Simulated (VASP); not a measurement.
# NaTlF2 (CuAu-ordered zincblende type (invented)) (P-4m2) in VASP: a series of runs

NaTlF2 (CuAu-ordered zincblende type (invented)) is run at these levels: LDA; tasks: single point, relaxation of the atoms.

All numbers are computed with VASP 6.6.1; they aren't measurements. Logs are shortened: lines on timing, memory, paths and dates and some standing lists are left out, and cuts for length are marked.

### 1 The cell of the first run

The structure is tetragonal, space group P-4m2 (No. 115). Conventional cell: a = 3.672 Å, b = 3.672 Å, c = 5.788 Å, α = 90.00°, β = 90.00°, γ = 90.00°. Na (site symmetry -4m2) has 4 F at 2.18 Å within 2.9 Å. Tl (site symmetry -4m2) has 4 F at 2.52 Å within 3.3 Å. Within 2.9 Å of F (site symmetry 2mm) lie 2 Na at 2.18 Å and 2 Tl at 2.52 Å.

### 2 Single point, LDA (strain zz of +0.005, then relaxed in part)

File INCAR:

```
PREC = Accurate
ENCUT = 520
EDIFF = 1E-6
ISMEAR = 0
SIGMA = 0.01
LREAL = False
LASPH = True
NELM = 60
ALGO = Normal
ISIF = 2
LWAVE = False
LCHARG = False
GGA = CA
NBANDS = 25
```

File KPOINTS:

```
regular mesh
0
Gamma
  6 6 4
```

File POSCAR:

```
NaTlF2
1.0
    3.6722013374      0.0000000000      0.0000000000
    0.0000000000      3.6722013374      0.0000000000
    0.0000000000      0.0000000000      5.7879761626
Na Tl F
1 1 2
Direct
    0.0000000000      0.0000000000      0.0000000000
    0.5000000000      0.5000000000      0.5000000000
    0.0000000000      0.5000000000      0.2018467189
    0.5000000000      0.0000000000      0.7981532811
```

Potentials or basis: VASP PAW LDA potentials, release 64 (Na_pv, Tl_d, F).

The run is started by

```sh
$ cat potpaw_LDA.64/Na_pv/POTCAR potpaw_LDA.64/Tl_d/POTCAR potpaw_LDA.64/F/POTCAR > POTCAR
$ mpirun -np 1 vasp_std > vasp.out
```

OUTCAR:

```text
PREC = Accurate
   ENCUT = 520
   EDIFF = 1E-6
   ISMEAR = 0
   LREAL = False
   LASPH = True
   NELM = 60
   ISIF = 2
   GGA = CA

 ion  position               nearest neighbor table
   1  0.000  0.000  0.000-   3 2.18   4 2.18   3 2.18   4 2.18
   2  0.500  0.500  0.500-   3 2.52   4 2.52   4 2.52   3 2.52
   3  0.000  0.500  0.202-   1 2.18   1 2.18   2 2.52   2 2.52
   4  0.500  0.000  0.798-   1 2.18   1 2.18   2 2.52   2 2.52

  LATTYP: Found a simple tetragonal cell.
 ALAT       =     3.6722013374
 C/A-ratio  =     1.5761598101

  Lattice vectors:

 A1 = (   3.6722013374,   0.0000000000,   0.0000000000)
 A2 = (   0.0000000000,   3.6722013374,   0.0000000000)
 A3 = (   0.0000000000,   0.0000000000,   5.7879761626)

Analysis of symmetry for initial positions (statically):
=====================================================================
 Subroutine PRICEL returns:
 Original cell was already a primitive cell.

 Routine SETGRP: Setting up the symmetry group for a
 simple tetragonal supercell.

 Subroutine GETGRP returns: Found  8 space group operations
 (whereof  8 operations were pure point group operations)
 out of a pool of 16 trial point group operations.

The static configuration has the point symmetry D_2d.

Analysis of symmetry for dynamics (positions and initial velocities):
=====================================================================
 Subroutine PRICEL returns:
 Original cell was already a primitive cell.

 Routine SETGRP: Setting up the symmetry group for a
 simple tetragonal supercell.

 Subroutine GETGRP returns: Found  8 space group operations
 (whereof  8 operations were pure point group operations)
 out of a pool of 16 trial point group operations.

The dynamic configuration has the point symmetry D_2d.

 Subroutine INISYM returns: Found  8 space group operations
 (whereof  8 operations are pure point group operations),
 and found     1 'primitive' translations

----------------------------------------------------------------------------------------

                                     Primitive cell

  volume of cell :      78.0512

  direct lattice vectors                    reciprocal lattice vectors
     3.672201337  0.000000000  0.000000000     0.272316223  0.000000000  0.000000000
     0.000000000  3.672201337  0.000000000     0.000000000  0.272316223  0.000000000
     0.000000000  0.000000000  5.787976163     0.000000000  0.000000000  0.172771962

  length of vectors
     3.672201337  3.672201337  5.787976163     0.272316223  0.272316223  0.172771962

  position of ions in fractional coordinates (direct lattice)
     0.000000000  0.000000000  0.000000000
     0.500000000  0.500000000  0.500000000
     0.000000000  0.500000000  0.201846719
     0.500000000  0.000000000  0.798153281

  ion indices of the primitive-cell ions
   primitive index   ion index
                 1           1
                 2           2
                 3           3
                 4           4

----------------------------------------------------------------------------------------

 KPOINTS: regular mesh

Automatic generation of k-mesh.
 Grid dimensions read from file:
 generate k-points for:    6    6    4

 Generating k-lattice:

  Cartesian coordinates                     Fractional coordinates (reciprocal lattice)
     0.045386037  0.000000000  0.000000000     0.166666667  0.000000000  0.000000000
     0.000000000  0.045386037  0.000000000     0.000000000  0.166666667  0.000000000
     0.000000000  0.000000000  0.043192991     0.000000000  0.000000000  0.250000000

  Length of vectors
     0.045386037  0.045386037  0.043192991

  Shift w.r.t. Gamma in fractional coordinates (k-lattice)
     0.000000000  0.000000000  0.000000000

 Subroutine IBZKPT returns following result:
 ===========================================

 Found     30 irreducible k-points:

 Following reciprocal coordinates:
            Coordinates               Weight
  0.000000  0.000000  0.000000      1.000000
  0.166667  0.000000  0.000000      4.000000
  0.333333  0.000000  0.000000      4.000000
  0.500000  0.000000  0.000000      2.000000
  0.166667  0.166667  0.000000      4.000000
  0.333333  0.166667  0.000000      8.000000
[... 16 lines left out ...]
  0.333333  0.000000  0.500000      4.000000
  0.500000  0.000000  0.500000      2.000000
 [... further k-points ...]
   k-points           NKPTS =     30   k-points in BZ     NKDIM =     30   number of bands    NBANDS=     25
   number of dos      NEDOS =    301   number of ions     NIONS =      4
   total plane-waves  NPLWV =  37632
   dimension x,y,z NGX =    28 NGY =   28 NGZ =   48
   dimension x,y,z NGXF=    56 NGYF=   56 NGZF=   96
   ions per type =               1   1   2
   NGX,Y,Z   is equivalent  to a cutoff of  12.68, 12.68, 13.79 a.u.
   NGXF,Y,Z  is equivalent  to a cutoff of  25.35, 25.35, 27.57 a.u.
 SYSTEM =  unknown system
   PREC   = accura    normal or accurate (medium, high low for compatibility)
   ISTART =      0    job   : 0-new  1-cont  2-samecut
   ICHARG =      2    charge: 1-file 2-atom 10-const
   ISPIN  =      1    spin polarized calculation?
   LNONCOLLINEAR =      F non collinear calculations
   LSORBIT =      F    spin-orbit coupling
   LASPH  =      T    aspherical Exc in radial PAW
   ENCUT  =  520.0 eV  38.22 Ry    6.18 a.u.   6.83  6.83 10.76*2*pi/ulx,y,z
   NELM   =     60;   NELMIN=  2; NELMDL= -5     # of ELM steps
   EDIFF  = 0.1E-05   stopping-criterion for ELM
   LREAL  =      F    real-space projection
[... 7 lines left out ...]
   TEBEG  =    0.0;   TEEND  =   0.0 temperature during run
   PSTRESS=    0.0 pullay stress
   NELECT =      34.0000    total number of electrons
   NUPDOWN=      -1.0000    fix difference up-down
   EMIN   =  10.00;   EMAX   =-10.00  energy-range for DOS
   EFERMI =   0.00;   METHOD = LEGACY
   ISMEAR =     0;   SIGMA  =   0.01  broadening in eV -4-tet -1-fermi 0-gaus
   EFERMI_NEDOS =   21; number of points for ismear=-14 and -15
   IALGO  =     38    algorithm
   IMIX   =      4    mixing-type and parameters
     AMIX     =   0.40;   BMIX     =  1.00
     AMIX_MAG =   1.60;   BMIX_MAG =  1.00
  volume/ion in A,a.u.               =      19.51       131.68
  Fermi-wavevector in a.u.,A,eV,Ry     =   1.241008  2.345165 20.954343  1.540101
  Thomas-Fermi vector in A             =   2.375424
   LORBIT       =      0    0 simple, 1 ext, 2 COOP (PROOUT), +10 PAW based schemes
   GGA     = CA    functional components
   LHFCALC =     F    Hartree Fock is set to
   AEXX    =    0.0000 exact exchange contribution
   IVDW    =     0    specifies the selected vdW correction
   LEPSILON=     F    determine dielectric tensor
   LRPA    =     F    only Hartree local field effects (RPA)
 non-spin polarized calculation
 Gauss-broadening in eV      SIGMA  =   0.01
  energy-cutoff  :      520.00
  volume of cell :       78.05
 maximum number of plane-waves:      2133
 NGX is ok and might be reduce to    28
   NGX = 13   NGY = 13   NGZ = 21

 number of electron      33.9999997 magnetization

 Free energy of the ion-electron system (eV)
  ---------------------------------------------------
  ext. energy  EPLUGINS =         0.00000000
  ---------------------------------------------------
  free energy    TOTEN  =       -17.30491981 eV

  energy without entropy =      -17.30491981  energy(sigma->0) =      -17.30491981

 E-fermi :   0.8325     XC(G=0):  -9.0355

 val. band max:        0.7179792096   @ k =   0.5000   0.5000   0.5000
 cond. band min:       2.8432638518   @ k =   0.5000   0.0000   0.0000
 fundamental gap:      2.1252846422
 Fermi energy:         0.8324729089

 k-point     1 :       0.0000    0.0000    0.0000
  band No.  band energies     occupation
      1     -21.0231      2.00000
      2     -20.5398      2.00000
      3     -20.5398      2.00000
      4     -20.4965      2.00000
      5     -19.9226      2.00000
      6      -9.2637      2.00000
[... 17 lines left out ...]
     24      14.5526      0.00000
     25      15.4459      0.00000

 k-point     2 :       0.1667    0.0000    0.0000
  band No.  band energies     occupation
      1     -21.0271      2.00000
      2     -20.7280      2.00000
      3     -20.5391      2.00000
      4     -20.3019      2.00000
      5     -19.9124      2.00000
      6      -9.2208      2.00000
[... 17 lines left out ...]
     24      13.4384      0.00000
     25      15.4421      0.00000

 k-point     3 :       0.3333    0.0000    0.0000
  band No.  band energies     occupation
      1     -21.0543      2.00000
      2     -20.8509      2.00000
      3     -20.5377      2.00000
      4     -20.1515      2.00000
      5     -19.8883      2.00000
      6      -9.1747      2.00000
[... 17 lines left out ...]
     24      12.8363      0.00000
     25      14.7198      0.00000

 k-point     4 :       0.5000    0.0000    0.0000
  band No.  band energies     occupation
      1     -21.0800      2.00000
      2     -20.8788      2.00000
      3     -20.5369      2.00000
      4     -20.1007      2.00000
      5     -19.8733      2.00000
      6      -9.1621      2.00000
[... 17 lines left out ...]
     24      13.6433      0.00000
     25      14.1449      0.00000
[... 477 lines left out ...]
 k-point    22 :       0.1667    0.0000    0.5000
  band No.  band energies     occupation
      1     -21.0379      2.00000
      2     -20.7179      2.00000
      3     -20.5391      2.00000
      4     -20.2872      2.00000
      5     -19.9256      2.00000
      6      -9.2273      2.00000
[... 17 lines left out ...]
     24      12.3882      0.00000
     25      14.7086      0.00000

 k-point    23 :       0.3333    0.0000    0.5000
  band No.  band energies     occupation
      1     -21.0574      2.00000
      2     -20.8474      2.00000
      3     -20.5376      2.00000
      4     -20.1457      2.00000
      5     -19.8946      2.00000
      6      -9.1741      2.00000
[... 17 lines left out ...]
     24      13.4310      0.00000
     25      14.3127      0.00000

 k-point    24 :       0.5000    0.0000    0.5000
  band No.  band energies     occupation
      1     -21.0788      2.00000
      2     -20.8791      2.00000
      3     -20.5369      2.00000
      4     -20.1007      2.00000
      5     -19.8746      2.00000
      6      -9.1589      2.00000
[... 17 lines left out ...]
     24      12.9467      0.00000
     25      14.0203      0.00000

 [... further k-points ...]

------------------------ aborting loop because EDIFF is reached ----------------------------------------

  FORCE on cell =-STRESS in cart. coord.  units (eV):
  Direction    XX          YY          ZZ          XY          YZ          ZX
  --------------------------------------------------------------------------------------
  -------------------------------------------------------------------------------------
  Total       -0.1133744     -0.1133744     -0.1254629      0.0000000      0.0000000      0.0000000
  in kB       -2.3272658     -2.3272658     -2.5754091      0.0000000      0.0000000      0.0000000
  external PRESSURE =      -2.4099802 kB  Pullay stress =       0.0000000 kB

 VOLUME and BASIS-vectors are now :
 -----------------------------------------------------------------------------
  energy-cutoff  :      520.00
  volume of cell :       78.05
      direct lattice vectors                 reciprocal lattice vectors
     3.672201337  0.000000000  0.000000000     0.272316223  0.000000000  0.000000000
     0.000000000  3.672201337  0.000000000     0.000000000  0.272316223  0.000000000
     0.000000000  0.000000000  5.787976163     0.000000000  0.000000000  0.172771962

 POSITION                                       TOTAL-FORCE (eV/Angst)
 -----------------------------------------------------------------------------------
      0.00000      0.00000      0.00000         0.000000     -0.000000      0.000000
      1.83610      1.83610      2.89399         0.000000      0.000000      0.000000
      0.00000      1.83610      1.16828         0.000000     -0.000000      0.001243
      1.83610      0.00000      4.61969         0.000000     -0.000000     -0.001243
 -----------------------------------------------------------------------------------
    total drift:                                0.000000      0.000000      0.000000

  FREE ENERGIE OF THE ION-ELECTRON SYSTEM (eV)
  ---------------------------------------------------
  free  energy   TOTEN  =       -17.3049198096 eV

  energy  without entropy=      -17.3049198096  energy(sigma->0) =      -17.30491981
```

It took 61 s on 1 thread of AMD EPYC 7R43 (Zen 3), shared host; peak memory 0.16 GiB.

Results:

| Item | Value |
| --- | --- |
| Free energy | -17.3049 eV |
| Pressure | -0.2 GPa |
| Band gap on the k mesh | 2.13 eV (least direct gap 2.96 eV) |

Caveat: the cell differs from its parent crystal (strain zz of +0.005, then relaxed in part); spin-orbit coupling is left out, which moves the levels of the heavy elements.

[end of part 1 of 2]
